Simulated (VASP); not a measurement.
Level of theory: PW91 GGA, VASP's PBE PAW potentials (set 64) (plane waves; VASP). For the first row: Numerical set-up: 520 eV cut-off, 8×8×8 Γ-centred mesh, Gaussian smearing of 0.050 eV, potentials Mg Se.

```tsv
system	energy (eV/atom)
MgSe (rock salt)	-3.7768
Mg atom	0.0076
Se atom	-0.7841
```

Atoms are spin-polarised in a large box without symmetry, with the spin fixed by Hund's rule, and may not be in the lowest state of each functional; no zero-point energy is added.

Task: What is the cohesive energy per atom of MgSe?

Result: The references average (1×(0.0076) + 1×(-0.7841))/2 = -0.3882 eV, so the cohesive energy is -0.3882 − (-3.7768) = 3.389 eV/atom.
